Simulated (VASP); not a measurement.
# IF, atomisation energy: which settings are enough?

IF, molecule in box, 2 atoms in the cell. LDA; PAW potentials F, I (LDA set). VASP 6.6.1.

Wanted: atomisation energy within 0.03 eV.

The series start from Cutoff ENCUT (eV): 525; box of the atom (Å): 12; SIGMA of the atom: 0.002; ALGO of the atom: All; vacuum between images (Å): 10; LREAL: .FALSE.. Each series keeps the choices made before it, and each single choice may use up half of a tolerance. Times cover all steps of a run.

## Cutoff ENCUT (eV)

| Cutoff ENCUT (eV) | Atomisation energy (eV) | Time (s) |
|---|---|---|
| 400 | 4.308 | 43 |
| 460 | 4.283 | 48 |
| 525 | 4.279 | 55 |
| 925 (reference) | 4.285 | 136 |

## Box of the atom (Å)

| Box of the atom (Å) | Atomisation energy (eV) | Time (s) |
|---|---|---|
| 8 | 4.291 | 62 |
| 10 | 4.283 | 29 |
| 12 | 4.283 | 48 |
| 15 (reference) | 4.283 | 87 |

## SIGMA of the atom

| SIGMA of the atom | Atomisation energy (eV) | Time (s) |
|---|---|---|
| 0.1 | 4.216 | 15 |
| 0.05 | 4.254 | 15 |
| 0.01 | 4.285 | 16 |
| 0.002 (reference) | 4.291 | 62 |

## ALGO of the atom

| ALGO of the atom | Atomisation energy (eV) | Time (s) |
|---|---|---|
| All | 4.285 | 16 |
| Normal | 4.285 | 22 |
| Normal, gentle mixing | 4.285 | 19 |
| Damped | no result | 46 |

## Vacuum between images (Å)

| Vacuum between images (Å) | Atomisation energy (eV) | Time (s) |
|---|---|---|
| 6 | 4.286 | 11 |
| 8 | 4.288 | 13 |
| 10 | 4.285 | 16 |
| 13 (reference) | 4.284 | 26 |

## LREAL

| LREAL | Atomisation energy (eV) | Time (s) |
|---|---|---|
| .FALSE. | 4.286 | 11 |
| Auto | 4.286 | 11 |

## Question

The rows run from the loosest to the tightest (no order: ALGO of the atom, LREAL). For each series: choose the loosest value from which every tighter one stays within half of the tolerance; where there is no order, keep the first row unless others stay within half of the tolerance and take at least 30 % less time, and then take the fastest.

## Answer

- Cutoff ENCUT (eV): 460
- box of the atom (Å): 8
- SIGMA of the atom: 0.01
- ALGO of the atom: All
- vacuum between images (Å): 6
- LREAL: .FALSE.

- box of the atom (Å): the chosen value ran slower here than the next tighter one.

## All choices together

| Input | Atomisation energy (eV) |
|---|---|
| program defaults with spin kept, smaller boxes (naive) | 4.192 |
| chosen settings | 4.286 |
| reference settings throughout | 4.284 |

The tolerance is met.

## The input

INCAR.step1:
```
  PREC = Accurate
  ENCUT = 460
  EDIFF = 1E-6
  ISMEAR = 0
  SIGMA = 0.01
  LREAL = False
  LASPH = True
  ALGO = All
  NELM = 300
  LWAVE = False
  LCHARG = False
  GGA = CA
  ISYM = 0
  ISPIN = 2
  MAGMOM = 1
  ISEARCH = 1
  LMAXMIX = 4
  NBANDS = 10
```

INCAR.step3:
```
  PREC = Accurate
  ENCUT = 460
  EDIFF = 1E-6
  ISMEAR = 0
  SIGMA = 0.01
  LREAL = False
  LASPH = True
  ALGO = Normal
  NELM = 120
  LWAVE = False
  LCHARG = False
  GGA = CA
  ISYM = 0
  IBRION = 2
  NSW = 40
  EDIFFG = -0.01
```

KPOINTS:
```
Automatic mesh
0
Gamma
  1 1 1
  0 0 0
```

POSCAR.step1:
```
F
1.0
    8.0000000000      0.0000000000      0.0000000000
    0.0000000000      8.4000000000      0.0000000000
    0.0000000000      0.0000000000      8.8000000000
F
1
Direct
    0.5000000000      0.5000000000      0.5000000000
```

POSCAR.step2:
```
I
1.0
    8.0000000000      0.0000000000      0.0000000000
    0.0000000000      8.4000000000      0.0000000000
    0.0000000000      0.0000000000      8.8000000000
I
1
Direct
    0.5000000000      0.5000000000      0.5000000000
```

POSCAR.step3:
```
IF
1.0
    7.9000000000      0.0000000000      0.0000000000
    0.0000000000      7.9000000000      0.0000000000
    0.0000000000      0.0000000000      7.9000000000
F I
1 1
Direct
    0.4999999999      0.5000000000      0.3796935749
    0.5000000001      0.5000000000      0.6203064251
```

Commands (each step's output is kept before the next begins):
```
cat potpaw_LDA.64/F/POTCAR > POTCAR
cp INCAR.step1 INCAR
cp POSCAR.step1 POSCAR
mpirun -np 4 vasp_gam > vasp.out
cat potpaw_LDA.64/I/POTCAR > POTCAR
rm WAVECAR CHG
cp POSCAR.step2 POSCAR
mpirun -np 4 vasp_gam > vasp.out
cat potpaw_LDA.64/F/POTCAR potpaw_LDA.64/I/POTCAR > POTCAR
rm WAVECAR CHG
cp INCAR.step3 INCAR
cp POSCAR.step3 POSCAR
mpirun -np 4 vasp_gam > vasp.out
```

Limits: Spin-orbit coupling, left out here, lowers the free atoms of heavy p elements, by some tenths of an eV to about one.

The chosen input took VASP 6.6.1 11 s on 4 cores (AMD EPYC 9R45 (Zen 5)), a shared host.

## An input that fails: atoms smeared 0.5 eV wide and run with ALGO = Normal

It runs to its end, but against the unchanged starting input it is off by 0.342 eV in the atomisation energy.

Changes against the starting input:
```
(steps 1 and 2)
- SIGMA = 0.002
- ALGO = All
- ISYM = 0
- ISEARCH = 1
+ SIGMA = 0.5
+ ALGO = Normal
+ ISYM = 2
```
